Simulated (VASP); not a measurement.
Consider the following.

```
CELL_PARAMETERS angstrom
      4.39542     0.00000     0.00000
      0.00000     4.39542     0.00000
      0.00000     0.00000     2.96895
ATOMIC_POSITIONS crystal
  V  0.00000 0.00000 0.00000
  V  0.50000 0.50000 0.50000
  O  0.29964 0.29964 0.00000
  O  0.70036 0.70036 0.00000
  O  0.20036 0.79964 0.50000
  O  0.79964 0.20036 0.50000
```

Method: PBE GGA, VASP's PBE PAW potentials (set 64) (plane waves; VASP). Run with 400 eV cut-off, 5×5×7 Γ-centred mesh, Fermi-Dirac smearing of 0.10 eV, potentials V_sv O.

At this cut-off the stress carries a Pulay error, which pulls relaxed volumes low. The run has a spin-polarised start. It ended ferromagnetic. Other spin orders were not tried in this run.

### Question
Give the stress tensor in GPa (positive for a compressed cell).

### Answer

```
 9.05   0.00   0.00
 0.00   9.05   0.00
 0.00   0.00  -9.23
```
The pressure is its mean diagonal, 2.96 GPa.

The structure comes from a computed database's VO2 entry (P4_2/mnm); how it stands against other phases isn't given here. The cell was not relaxed at this level. The k-mesh is coarse (spacing up to 0.30 per Å, 2π included), so the numbers may not be converged in it.
